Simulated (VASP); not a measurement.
Data:

```
CELL_PARAMETERS angstrom
      0.00000     2.33580     2.33580
      2.33580     0.00000     2.33580
      2.33580     2.33580     0.00000
ATOMIC_POSITIONS crystal
  Zr 0.00000 0.00000 0.00000
  N  0.50000 0.50000 0.50000
```

The numbers are results of SCAN meta-GGA, VASP's PBE PAW potentials (set 64) (plane waves; VASP), not measurements. Numerical set-up: 520 eV cut-off, 12×12×12 Γ-centred mesh, first-order Methfessel-Paxton smearing of 0.10 eV, potentials Zr_sv N.

Question: Give the stress tensor in GPa (positive for a compressed cell).

Answer: 
```
-13.55    0.00    0.00
  0.00  -13.55    0.00
  0.00    0.00  -13.55
```
The pressure is its mean diagonal, -13.55 GPa.

The compound is ZrN in the rock salt structure. The cell was not relaxed at this level. The run is one of a series of settings (GGA removed, LMIXTAU = .TRUE., METAGGA = SCAN against the base run), some of them coarse on purpose. The electron count is odd and the run is not spin-polarised, which forces a metal.
